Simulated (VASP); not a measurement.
# Sn2SeS (R-3m) in VASP: single point with PBE

Aim: the single point of Sn2SeS with PBE.

Everything below comes from runs of VASP 6.6.1. Logs are shortened: lines on timing, memory, paths and dates and some standing lists are left out, and cuts for length are marked.

## 1. The cell of the first run

The structure is trigonal, space group R-3m (No. 166). Conventional cell: a = 4.213 Å, b = 4.213 Å, c = 20.614 Å, α = 90.00°, β = 90.00°, γ = 120.00°. Within 3.9 Å of Sn (site symmetry 3m) lie 3 S at 2.94 Å and 3 Se at 3.02 Å. Se (site symmetry -3m) has 6 Sn at 3.02 Å within 4.0 Å. Within 3.9 Å of S (site symmetry -3m) lie 6 Sn at 2.94 Å.

## 2. Single point, PBE

Input file INCAR:

```
SYSTEM = Sn2SeS
PREC = Accurate
ENCUT = 500
EDIFF = 1E-6
ISMEAR = 0
SIGMA = 0.02
LREAL = .FALSE.
LASPH = .TRUE.
NELM = 120
ALGO = Normal
ISIF = 2
LWAVE = .FALSE.
LCHARG = .FALSE.
GGA = PE
NBANDS = 28
GGA_COMPAT = .FALSE.
```

Input file KPOINTS:

```
regular mesh
0
G
  12 12 12
  0 0 0
```

Input file POSCAR:

```
Sn2SeS
1.0
    2.1063352147      1.2160932032      6.8714408975
   -2.1063352147      1.2160932032      6.8714408975
    0.0000000000     -2.4321864064      6.8714408975
Sn Se S
2 1 1
Direct
    0.7466194109      0.7466194109      0.7466194109
    0.2533805891      0.2533805891      0.2533805891
    0.5000000000      0.5000000000      0.5000000000
    0.0000000000      0.0000000000      0.0000000000
```

Potentials or basis: VASP PAW PBE potentials, release 64 (Sn_d, Se, S).

Command:

```
$ cat potpaw_PBE.64/Sn_d/POTCAR potpaw_PBE.64/Se/POTCAR potpaw_PBE.64/S/POTCAR > POTCAR
$ mpirun -np 1 vasp_std > vasp.out
```

OUTCAR:

```text
SYSTEM = Sn2SeS
   PREC = Accurate
   ENCUT = 500
   EDIFF = 1E-6
   ISMEAR = 0
   LREAL = .FALSE.
   LASPH = .TRUE.
   NELM = 120
   ISIF = 2
   GGA = PE

 ion  position               nearest neighbor table
   1  0.747  0.747  0.747-   4 2.94   4 2.94   4 2.94   3 3.02   3 3.02   3 3.02
   2  0.253  0.253  0.253-   4 2.94   4 2.94   4 2.94   3 3.02   3 3.02   3 3.02
   3  0.500  0.500  0.500-   2 3.02   1 3.02   2 3.02   2 3.02   1 3.02   1 3.02
   4  0.000  0.000  0.000-   1 2.94   2 2.94   1 2.94   1 2.94   2 2.94   2 2.94

  LATTYP: Found a trigonal (rhomboedric) cell.
 ALAT       =     7.2891858752
 COS(alpha) =     0.8329959809

  Lattice vectors:

 A1 = (   2.1063352147,   1.2160932032,   6.8714408975)
 A2 = (  -2.1063352147,   1.2160932032,   6.8714408975)
 A3 = (   0.0000000000,  -2.4321864064,   6.8714408975)

Analysis of symmetry for initial positions (statically):
=====================================================================
 Subroutine PRICEL returns:
 Original cell was already a primitive cell.

 Routine SETGRP: Setting up the symmetry group for a
 trigonal (rhombohedral) supercell.

 Subroutine GETGRP returns: Found 12 space group operations
 (whereof 12 operations were pure point group operations)
 out of a pool of 12 trial point group operations.

The static configuration has the point symmetry D_3d.

Analysis of symmetry for dynamics (positions and initial velocities):
=====================================================================
 Subroutine PRICEL returns:
 Original cell was already a primitive cell.

 Routine SETGRP: Setting up the symmetry group for a
 trigonal (rhombohedral) supercell.

 Subroutine GETGRP returns: Found 12 space group operations
 (whereof 12 operations were pure point group operations)
 out of a pool of 12 trial point group operations.

The dynamic configuration has the point symmetry D_3d.

 Subroutine INISYM returns: Found 12 space group operations
 (whereof 12 operations are pure point group operations),
 and found     1 'primitive' translations

----------------------------------------------------------------------------------------

                                     Primitive cell

  volume of cell :     105.6072

  direct lattice vectors                    reciprocal lattice vectors
     2.106335215  1.216093203  6.871440898     0.237379120  0.137050899  0.048509961
    -2.106335215  1.216093203  6.871440898    -0.237379120  0.137050899  0.048509961
     0.000000000 -2.432186406  6.871440898     0.000000000 -0.274101798  0.048509961

  length of vectors
     7.289185875  7.289185875  7.289185875     0.278361297  0.278361297  0.278361297

  position of ions in fractional coordinates (direct lattice)
     0.746619411  0.746619411  0.746619411
     0.253380589  0.253380589  0.253380589
     0.500000000  0.500000000  0.500000000
     0.000000000  0.000000000  0.000000000

  ion indices of the primitive-cell ions
   primitive index   ion index
                 1           1
                 2           2
                 3           3
                 4           4

----------------------------------------------------------------------------------------

 KPOINTS: regular mesh

Automatic generation of k-mesh.
 Grid dimensions read from file:
 generate k-points for:   12   12   12

 Generating k-lattice:

  Cartesian coordinates                     Fractional coordinates (reciprocal lattice)
     0.019781593  0.011420908  0.004042497     0.083333333  0.000000000 -0.000000000
    -0.019781593  0.011420908  0.004042497     0.000000000  0.083333333 -0.000000000
     0.000000000 -0.022841816  0.004042497    -0.000000000 -0.000000000  0.083333333

  Length of vectors
     0.023196775  0.023196775  0.023196775

  Shift w.r.t. Gamma in fractional coordinates (k-lattice)
     0.000000000  0.000000000  0.000000000

 Subroutine IBZKPT returns following result:
 ===========================================

 Found    189 irreducible k-points:

 Following reciprocal coordinates:
            Coordinates               Weight
  0.000000  0.000000  0.000000      1.000000
  0.083333 -0.000000 -0.000000      6.000000
  0.166667 -0.000000  0.000000      6.000000
  0.250000  0.000000  0.000000      6.000000
  0.333333  0.000000 -0.000000      6.000000
  0.416667  0.000000 -0.000000      6.000000
[... 16 lines left out ...]
  0.500000  0.166667  0.000000     12.000000
 -0.416667  0.166667  0.000000     12.000000
 [... further k-points ...]
   k-points           NKPTS =    189   k-points in BZ     NKDIM =    189   number of bands    NBANDS=     28
   number of dos      NEDOS =    301   number of ions     NIONS =      4
   total plane-waves  NPLWV = 157464
   dimension x,y,z NGX =    54 NGY =   54 NGZ =   54
   dimension x,y,z NGXF=   108 NGYF=  108 NGZF=  108
   ions per type =               2   1   1
   NGX,Y,Z   is equivalent  to a cutoff of  12.32, 12.32, 12.32 a.u.
   NGXF,Y,Z  is equivalent  to a cutoff of  24.63, 24.63, 24.63 a.u.
 SYSTEM =  Sn2SeS
   PREC   = accura    normal or accurate (medium, high low for compatibility)
   ISTART =      0    job   : 0-new  1-cont  2-samecut
   ICHARG =      2    charge: 1-file 2-atom 10-const
   ISPIN  =      1    spin polarized calculation?
   LNONCOLLINEAR =      F non collinear calculations
   LSORBIT =      F    spin-orbit coupling
   LASPH  =      T    aspherical Exc in radial PAW
   ENCUT  =  500.0 eV  36.75 Ry    6.06 a.u.  13.29 13.29 13.29*2*pi/ulx,y,z
   NELM   =    120;   NELMIN=  2; NELMDL= -5     # of ELM steps
   EDIFF  = 0.1E-05   stopping-criterion for ELM
   LREAL  =      F    real-space projection
   EDIFFG = 0.1E-04   stopping-criterion for IOM
   NSW    =      0    number of steps for IOM
   IBRION =     -1    ionic relax: 0-MD 1-quasi-New 2-CG
   NFREE  =      0    steps in history (QN), initial steepest desc. (CG)
   ISIF   =      2    stress and relaxation
   ISYM   =      2    0-nonsym 1-usesym 2-fastsym
   POTIM  = 0.5000    time-step for ionic-motion
   TEBEG  =    0.0;   TEEND  =   0.0 temperature during run
   PSTRESS=    0.0 pullay stress
   NELECT =      40.0000    total number of electrons
   NUPDOWN=      -1.0000    fix difference up-down
   EMIN   =  10.00;   EMAX   =-10.00  energy-range for DOS
   EFERMI =   0.00;   METHOD = LEGACY
   ISMEAR =     0;   SIGMA  =   0.02  broadening in eV -4-tet -1-fermi 0-gaus
   EFERMI_NEDOS =   21; number of points for ismear=-14 and -15
   IALGO  =     38    algorithm
   IMIX   =      4    mixing-type and parameters
     AMIX     =   0.40;   BMIX     =  1.00
     AMIX_MAG =   1.60;   BMIX_MAG =  1.00
  volume/ion in A,a.u.               =      26.40       178.17
  Fermi-wavevector in a.u.,A,eV,Ry     =   1.184487  2.238356 19.089108  1.403010
  Thomas-Fermi vector in A             =   2.320700
   LORBIT       =      0    0 simple, 1 ext, 2 COOP (PROOUT), +10 PAW based schemes
   GGA     = PE    functional components
   LHFCALC =     F    Hartree Fock is set to
   AEXX    =    0.0000 exact exchange contribution
   IVDW    =     0    specifies the selected vdW correction
   LEPSILON=     F    determine dielectric tensor
   LRPA    =     F    only Hartree local field effects (RPA)
 non-spin polarized calculation
 Gauss-broadening in eV      SIGMA  =   0.02
  energy-cutoff  :      500.00
  volume of cell :      105.61
 maximum number of plane-waves:      2713
 NGX is ok and might be reduce to    54
   NGX = 27   NGY = 27   NGZ = 27

 number of electron      40.0000005 magnetization

 Free energy of the ion-electron system (eV)
  ---------------------------------------------------
  ext. energy  EPLUGINS =         0.00000000
  ---------------------------------------------------
  free energy    TOTEN  =       -16.97618600 eV

  energy without entropy =      -16.97618600  energy(sigma->0) =      -16.97618600

 E-fermi :   5.9875     XC(G=0):  -9.6030

 val. band max:        5.8967573153   @ k =  -0.4167  -0.4167   0.0833
 cond. band min:       6.1309634359   @ k =  -0.4167  -0.4167   0.0833
 fundamental gap:      0.2342061205
 Fermi energy:         5.9875111499

 k-point     1 :       0.0000    0.0000    0.0000
  band No.  band energies     occupation
      1     -15.8185      2.00000
      2     -15.8185      2.00000
      3     -15.8152      2.00000
      4     -15.8152      2.00000
      5     -15.8146      2.00000
      6     -15.8123      2.00000
[... 20 lines left out ...]
     27      11.7713      0.00000
     28      11.7748      0.00000

 k-point     2 :       0.0833   -0.0000   -0.0000
  band No.  band energies     occupation
      1     -15.8192      2.00000
      2     -15.8174      2.00000
      3     -15.8154      2.00000
      4     -15.8145      2.00000
      5     -15.8140      2.00000
      6     -15.8116      2.00000
[... 20 lines left out ...]
     27      11.5696      0.00000
     28      12.0708      0.00000

 k-point     3 :       0.1667   -0.0000    0.0000
  band No.  band energies     occupation
      1     -15.8213      2.00000
      2     -15.8158      2.00000
      3     -15.8146      2.00000
      4     -15.8129      2.00000
      5     -15.8129      2.00000
      6     -15.8106      2.00000
[... 20 lines left out ...]
     27      11.2444      0.00000
     28      12.7131      0.00000

 k-point     4 :       0.2500    0.0000    0.0000
  band No.  band energies     occupation
      1     -15.8241      2.00000
      2     -15.8163      2.00000
      3     -15.8152      2.00000
      4     -15.8123      2.00000
      5     -15.8105      2.00000
      6     -15.8088      2.00000
[... 20 lines left out ...]
     27      11.0342      0.00000
     28      12.9752      0.00000

 k-point     5 :       0.3333    0.0000   -0.0000
  band No.  band energies     occupation
      1     -15.8267      2.00000
      2     -15.8192      2.00000
      3     -15.8164      2.00000
      4     -15.8117      2.00000
      5     -15.8094      2.00000
      6     -15.8076      2.00000
[... 20 lines left out ...]
     27      10.9883      0.00000
     28      12.3262      0.00000

 k-point     6 :       0.4167    0.0000   -0.0000
  band No.  band energies     occupation
      1     -15.8281      2.00000
      2     -15.8229      2.00000
      3     -15.8164      2.00000
      4     -15.8115      2.00000
      5     -15.8113      2.00000
      6     -15.8065      2.00000
[... 463 lines left out ...]
      5     -15.8119      2.00000
      6     -15.8102      2.00000
[... 20 lines left out ...]
     27      11.5573      0.00000
     28      12.4100      0.00000

 k-point    22 :       0.4167    0.1667   -0.0000
  band No.  band energies     occupation
      1     -15.8264      2.00000
      2     -15.8200      2.00000
      3     -15.8151      2.00000
      4     -15.8120      2.00000
      5     -15.8104      2.00000
      6     -15.8093      2.00000
[... 20 lines left out ...]
     27      11.6259      0.00000
     28      12.7994      0.00000

 k-point    23 :       0.5000    0.1667    0.0000
  band No.  band energies     occupation
      1     -15.8266      2.00000
      2     -15.8231      2.00000
      3     -15.8150      2.00000
      4     -15.8123      2.00000
      5     -15.8097      2.00000
      6     -15.8068      2.00000
[... 20 lines left out ...]
     27      11.8507      0.00000
     28      13.0792      0.00000

 k-point    24 :      -0.4167    0.1667    0.0000
  band No.  band energies     occupation
      1     -15.8279      2.00000
      2     -15.8230      2.00000
      3     -15.8145      2.00000
      4     -15.8127      2.00000
      5     -15.8098      2.00000
      6     -15.8066      2.00000
[... 20 lines left out ...]
     27      12.1309      0.00000
     28      12.7868      0.00000

 [... further k-points ...]

------------------------ aborting loop because EDIFF is reached ----------------------------------------

  FORCE on cell =-STRESS in cart. coord.  units (eV):
  Direction    XX          YY          ZZ          XY          YZ          ZX
  --------------------------------------------------------------------------------------
  -------------------------------------------------------------------------------------
  Total       -0.0142314     -0.0142314     -0.0157395      0.0000000      0.0000000      0.0000000
  in kB       -0.2159054     -0.2159054     -0.2387863      0.0000000      0.0000000      0.0000000
  external PRESSURE =      -0.2235324 kB  Pullay stress =       0.0000000 kB

 VOLUME and BASIS-vectors are now :
 -----------------------------------------------------------------------------
  energy-cutoff  :      500.00
  volume of cell :      105.61
      direct lattice vectors                 reciprocal lattice vectors
     2.106335215  1.216093203  6.871440898     0.237379120  0.137050899  0.048509961
    -2.106335215  1.216093203  6.871440898    -0.237379120  0.137050899  0.048509961
     0.000000000 -2.432186406  6.871440898     0.000000000 -0.274101798  0.048509961

 POSITION                                       TOTAL-FORCE (eV/Angst)
 -----------------------------------------------------------------------------------
      0.00000      0.00000     15.39105         0.000000      0.000000     -0.001958
      0.00000      0.00000      5.22327         0.000000     -0.000000      0.001958
      0.00000      0.00000     10.30716         0.000000      0.000000      0.000000
      0.00000      0.00000      0.00000         0.000000      0.000000      0.000000
 -----------------------------------------------------------------------------------
    total drift:                                0.000000     -0.000000      0.000000

  FREE ENERGIE OF THE ION-ELECTRON SYSTEM (eV)
  ---------------------------------------------------
  free  energy   TOTEN  =       -16.9761860024 eV

  energy  without entropy=      -16.9761860024  energy(sigma->0) =      -16.97618600
```

It took 31 min on 1 thread of Intel Xeon 8259CL, shared host; peak memory 0.73 GiB.

Results:

```
Free energy            : -16.9762 eV
Pressure               : 0.0 GPa
Band gap on the k mesh : 0.23 eV
```

Levels at points of the mesh, in eV from the valence-band top:
| k point | band 16 | band 17 | band 18 | band 19 | band 20 | band 21 | band 22 | band 23 | band 24 | band 25 |
| --- | --- | --- | --- | --- | --- | --- | --- | --- | --- | --- |
| (0.00, 0.00, 0.00) | -2.57 | -2.39 | -1.97 | -1.97 | -0.06 | 0.45 | 1.27 | 1.27 | 4.39 | 4.39 |
| (0.50, 0.00, 0.00) | -4.05 | -3.36 | -2.93 | -2.24 | -2.24 | 2.50 | 2.60 | 3.15 | 3.26 | 3.73 |
| (0.50, 0.50, 0.00) | -3.79 | -3.76 | -2.16 | -2.13 | -0.06 | 0.44 | 1.29 | 1.29 | 3.05 | 5.17 |
| (0.50, 0.50, 0.50) | -2.57 | -2.04 | -2.04 | -1.17 | -1.13 | 2.11 | 2.15 | 2.35 | 2.35 | 2.58 |

Caveat: semilocal functionals underestimate gaps, and a narrow one can read as zero; spin-orbit coupling is left out, which moves the levels of the heavy elements. A k mesh can miss the band edges.
